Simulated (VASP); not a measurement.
# ZnAs2C (P3m1) in VASP: a series of runs, part 2 of 2

VASP 6.6.1. Earlier steps stand in the parts before.

### 3 Single point, r2SCAN

POSCAR reads:

```
ZnAs2C
1.0
    3.5922618386      0.0000000000      0.0000000000
   -1.7961309193      3.1109900093      0.0000000000
    0.0000000000      0.0000000000      6.1809852877
Zn C As
1 1 2
Direct
    0.3333333333      0.6666666667      0.0066982408
    0.6666666667      0.3333333333      0.5142215090
    0.3333333333      0.6666666667      0.3980888490
    0.6666666667      0.3333333333      0.8309914013
```

INCAR.step1 reads:

```
SYSTEM = ZnAs2C
ALGO     = Normal         ! electronic algorithm
EDIFF    = 1E-4           ! SCF threshold, eV
ENCUT    = 520            ! plane-wave cutoff, eV
GGA      = PE             ! functional
ISMEAR   = -1             ! smearing method
LASPH    = .True.         ! aspherical terms in the spheres
LCHARG   = .False.        ! write CHGCAR
LREAL    = .False.        ! projectors in reciprocal space
LWAVE    = .True.         ! write WAVECAR
NBANDS   = 21             ! bands
NELM     = 100            ! most SCF steps
PREC     = Accurate       ! precision mode
SIGMA    = 0.02           ! smearing width, eV
```

INCAR.step2 reads:

```
SYSTEM = ZnAs2C
ALGO     = Normal         ! electronic algorithm
EDIFF    = 1E-6           ! SCF threshold, eV
ENCUT    = 520            ! plane-wave cutoff, eV
ISIF     = 2              ! what is computed and relaxed
ISMEAR   = -1             ! smearing method
ISTART   = 1            
LASPH    = .True.         ! aspherical terms in the spheres
LCHARG   = .False.        ! write CHGCAR
LMIXTAU  = .True.       
LREAL    = .False.        ! projectors in reciprocal space
LWAVE    = .False.        ! write WAVECAR
METAGGA  = R2SCAN         ! meta-GGA
NBANDS   = 21             ! bands
NELM     = 100            ! most SCF steps
PREC     = Accurate       ! precision mode
SIGMA    = 0.02           ! smearing width, eV
```

KPOINTS reads:

```
k-points
0
Gamma
  12 12 4
  0 0 0
```

Potentials or basis: VASP PAW PBE potentials, release 64 (Zn, C, As).

Launch:

```bash
> cat potpaw_PBE.64/Zn/POTCAR potpaw_PBE.64/C/POTCAR potpaw_PBE.64/As/POTCAR > POTCAR
> cp INCAR.step1 INCAR
> mpirun -np 1 vasp_std > vasp.out
> cp INCAR.step2 INCAR
> mpirun -np 1 vasp_std > vasp.out
```

OUTCAR:

```text
SYSTEM = ZnAs2C
   EDIFF = 1E-6
   ENCUT = 520
   ISIF = 2
   ISMEAR = -1
   ISTART = 1
   LASPH = .True.
   LREAL = .False.
   METAGGA = R2SCAN
   NELM = 100
   PREC = Accurate

 ion  position               nearest neighbor table
   1  0.333  0.667  0.007-   4 2.34   4 2.34   4 2.34   3 2.42
   2  0.667  0.333  0.514-   4 1.96   3 2.19   3 2.19   3 2.19
   3  0.333  0.667  0.398-   2 2.19   2 2.19   2 2.19   1 2.42
   4  0.667  0.333  0.831-   2 1.96   1 2.34   1 2.34   1 2.34

  LATTYP: Found a hexagonal cell.
 ALAT       =     3.5922618386
 C/A-ratio  =     1.7206388525

  Lattice vectors:

 A1 = (   3.5922618386,   0.0000000000,   0.0000000000)
 A2 = (  -1.7961309193,   3.1109900093,   0.0000000000)
 A3 = (   0.0000000000,   0.0000000000,   6.1809852877)

Analysis of symmetry for initial positions (statically):
=====================================================================
 Subroutine PRICEL returns:
 Original cell was already a primitive cell.

 Routine SETGRP: Setting up the symmetry group for a
 hexagonal supercell.

 Subroutine GETGRP returns: Found  6 space group operations
 (whereof  6 operations were pure point group operations)
 out of a pool of 24 trial point group operations.

The static configuration has the point symmetry C_3v.

Analysis of symmetry for dynamics (positions and initial velocities):
=====================================================================
 Subroutine PRICEL returns:
 Original cell was already a primitive cell.

 Routine SETGRP: Setting up the symmetry group for a
 hexagonal supercell.

 Subroutine GETGRP returns: Found  6 space group operations
 (whereof  6 operations were pure point group operations)
 out of a pool of 24 trial point group operations.

The dynamic configuration has the point symmetry C_3v.

 Subroutine INISYM returns: Found  6 space group operations
 (whereof  6 operations are pure point group operations),
 and found     1 'primitive' translations

----------------------------------------------------------------------------------------

                                     Primitive cell

  volume of cell :      69.0755

  direct lattice vectors                    reciprocal lattice vectors
     3.592261839  0.000000000  0.000000000     0.278376144  0.160720542  0.000000000
    -1.796130919  3.110990009  0.000000000     0.000000000  0.321441084  0.000000000
     0.000000000  0.000000000  6.180985288     0.000000000  0.000000000  0.161786504

  length of vectors
     3.592261839  3.592261839  6.180985288     0.321441084  0.321441084  0.161786504

  position of ions in fractional coordinates (direct lattice)
     0.333333333  0.666666667  0.006698241
     0.666666667  0.333333333  0.514221509
     0.333333333  0.666666667  0.398088849
     0.666666667  0.333333333  0.830991401

  ion indices of the primitive-cell ions
   primitive index   ion index
                 1           1
                 2           2
                 3           3
                 4           4

----------------------------------------------------------------------------------------

 KPOINTS: k-points

Automatic generation of k-mesh.
 Grid dimensions read from file:
 generate k-points for:   12   12    4

 Generating k-lattice:

  Cartesian coordinates                     Fractional coordinates (reciprocal lattice)
     0.023198012  0.013393378  0.000000000     0.083333333  0.000000000  0.000000000
     0.000000000  0.026786757  0.000000000     0.000000000  0.083333333  0.000000000
     0.000000000  0.000000000  0.040446626     0.000000000  0.000000000  0.250000000

  Length of vectors
     0.026786757  0.026786757  0.040446626

  Shift w.r.t. Gamma in fractional coordinates (k-lattice)
     0.000000000  0.000000000  0.000000000

 Subroutine IBZKPT returns following result:
 ===========================================

 Found     69 irreducible k-points:

 Following reciprocal coordinates:
            Coordinates               Weight
  0.000000  0.000000  0.000000      1.000000
  0.083333 -0.000000  0.000000      6.000000
  0.166667  0.000000  0.000000      6.000000
  0.250000  0.000000  0.000000      6.000000
  0.333333  0.000000  0.000000      6.000000
  0.416667  0.000000  0.000000      6.000000
[... 16 lines left out ...]
  0.166667  0.000000  0.250000      6.000000
  0.000000  0.166667  0.250000      6.000000
 [... further k-points ...]
   k-points           NKPTS =     69   k-points in BZ     NKDIM =     69   number of bands    NBANDS=     21
   number of dos      NEDOS =    301   number of ions     NIONS =      4
   total plane-waves  NPLWV =  37632
   dimension x,y,z NGX =    28 NGY =   28 NGZ =   48
   dimension x,y,z NGXF=    56 NGYF=   56 NGZF=   96
   ions per type =               1   1   2
   NGX,Y,Z   is equivalent  to a cutoff of  12.96, 12.96, 12.91 a.u.
   NGXF,Y,Z  is equivalent  to a cutoff of  25.92, 25.92, 25.82 a.u.
 SYSTEM =  ZnAs2C
   PREC   = accura    normal or accurate (medium, high low for compatibility)
   ISTART =      1    job   : 0-new  1-cont  2-samecut
   ICHARG =      0    charge: 1-file 2-atom 10-const
   ISPIN  =      1    spin polarized calculation?
   LNONCOLLINEAR =      F non collinear calculations
   LSORBIT =      F    spin-orbit coupling
   LASPH  =      T    aspherical Exc in radial PAW
   ENCUT  =  520.0 eV  38.22 Ry    6.18 a.u.   6.68  6.68 11.49*2*pi/ulx,y,z
   NELM   =    100;   NELMIN=  2; NELMDL=  0     # of ELM steps
   EDIFF  = 0.1E-05   stopping-criterion for ELM
   LREAL  =      F    real-space projection
   EDIFFG = 0.1E-04   stopping-criterion for IOM
   NSW    =      0    number of steps for IOM
   IBRION =     -1    ionic relax: 0-MD 1-quasi-New 2-CG
   NFREE  =      0    steps in history (QN), initial steepest desc. (CG)
   ISIF   =      2    stress and relaxation
   ISYM   =      2    0-nonsym 1-usesym 2-fastsym
   POTIM  = 0.5000    time-step for ionic-motion
   TEBEG  =    0.0;   TEEND  =   0.0 temperature during run
   PSTRESS=    0.0 pullay stress
   NELECT =      26.0000    total number of electrons
   NUPDOWN=      -1.0000    fix difference up-down
   EMIN   =  10.00;   EMAX   =-10.00  energy-range for DOS
   EFERMI =   0.00;   METHOD = LEGACY
   ISMEAR =    -1;   SIGMA  =   0.02  broadening in eV -4-tet -1-fermi 0-gaus
   EFERMI_NEDOS =   21; number of points for ismear=-14 and -15
   IALGO  =     38    algorithm
   IMIX   =      4    mixing-type and parameters
     AMIX     =   0.40;   BMIX     =  1.00
     AMIX_MAG =   1.60;   BMIX_MAG =  1.00
  volume/ion in A,a.u.               =      17.27       116.54
  Fermi-wavevector in a.u.,A,eV,Ry     =   1.182019  2.233692 19.009642  1.397169
  Thomas-Fermi vector in A             =   2.318281
   LORBIT       =      0    0 simple, 1 ext, 2 COOP (PROOUT), +10 PAW based schemes
   METAGGA = R2SCAN    functional components
   LHFCALC =     F    Hartree Fock is set to
   AEXX    =    0.0000 exact exchange contribution
   IVDW    =     0    specifies the selected vdW correction
   LEPSILON=     F    determine dielectric tensor
   LRPA    =     F    only Hartree local field effects (RPA)
 non-spin polarized calculation
  energy-cutoff  :      520.00
  volume of cell :       69.08
 maximum number of plane-waves:      1883
 NGX is ok and might be reduce to    28
   NGX = 13   NGY = 13   NGZ = 23

 number of electron      25.9999999 magnetization

 Free energy of the ion-electron system (eV)
  ---------------------------------------------------
  ext. energy  EPLUGINS =         0.00000000
  ---------------------------------------------------
  free energy    TOTEN  =       -45.44679654 eV

  energy without entropy =      -45.44394148  energy(sigma->0) =      -45.44536901

 E-fermi :   4.4797     XC(G=0): -10.7617

 val. band max:        4.4660137590   @ k =   0.3333   0.0000   0.0000
 cond. band min:       4.4908322362   @ k =   0.2500   0.0000   0.0000
 fundamental gap:      0.0248184772
 Fermi energy:         4.4797025156

 k-point     1 :       0.0000    0.0000    0.0000
  band No.  band energies     occupation
      1     -11.8316      2.00000
      2      -8.2389      2.00000
      3      -4.8524      2.00000
      4      -3.5712      2.00000
      5      -3.5711      2.00000
      6      -3.4771      2.00000
[... 550 lines left out ...]
      5      -3.5393      2.00000
      6      -3.3223      2.00000
[... 13 lines left out ...]
     20      12.5893      0.00000
     21      13.3602      0.00000

 [... further k-points ...]

------------------------ aborting loop because EDIFF is reached ----------------------------------------

  FORCE on cell =-STRESS in cart. coord.  units (eV):
  Direction    XX          YY          ZZ          XY          YZ          ZX
  --------------------------------------------------------------------------------------
  -------------------------------------------------------------------------------------
  Total        0.0728776      0.0728776      0.1082468      0.0000000     -0.0000000      0.0000000
  in kB        1.6903639      1.6903639      2.5107372      0.0000000     -0.0000000      0.0000000
  external PRESSURE =       1.9638217 kB  Pullay stress =       0.0000000 kB

 VOLUME and BASIS-vectors are now :
 -----------------------------------------------------------------------------
  energy-cutoff  :      520.00
  volume of cell :       69.08
      direct lattice vectors                 reciprocal lattice vectors
     3.592261839  0.000000000  0.000000000     0.278376144  0.160720542  0.000000000
    -1.796130919  3.110990009  0.000000000     0.000000000  0.321441084  0.000000000
     0.000000000  0.000000000  6.180985288     0.000000000  0.000000000  0.161786504

 POSITION                                       TOTAL-FORCE (eV/Angst)
 -----------------------------------------------------------------------------------
     -0.00000      2.07399      0.04140         0.000000     -0.000000      0.005157
      1.79613      1.03700      3.17840        -0.000000      0.000000     -0.023346
     -0.00000      2.07399      2.46058        -0.000000      0.000000      0.002197
      1.79613      1.03700      5.13635        -0.000000      0.000000      0.015992
 -----------------------------------------------------------------------------------
    total drift:                                0.000010     -0.000005     -0.005758

  FREE ENERGIE OF THE ION-ELECTRON SYSTEM (eV)
  ---------------------------------------------------
  free  energy   TOTEN  =       -45.4467965436 eV

  energy  without entropy=      -45.4439414847  energy(sigma->0) =      -45.44536901
```

Run time: 3.2 min. Hardware: 1 thread of Intel Xeon Platinum 8488C (Sapphire Rapids), shared host; peak memory 0.26 GiB.

Results:

| Quantity | Value |
| --- | --- |
| Free energy | -45.4468 eV |
| Pressure | 0.2 GPa |
| Largest force | 0.023 eV/Å |
| Band gap on the k mesh | none (metal or under the smearing width) |

Forces in eV/Å, atoms in the order of the input:
```
Zn   0.000  0.000  0.005
C    0.000  0.000 -0.023
As   0.000  0.000  0.002
As   0.000  0.000  0.016
```

Caveat: the PAW data sets were made with another functional, which shifts forces and pressure a little.
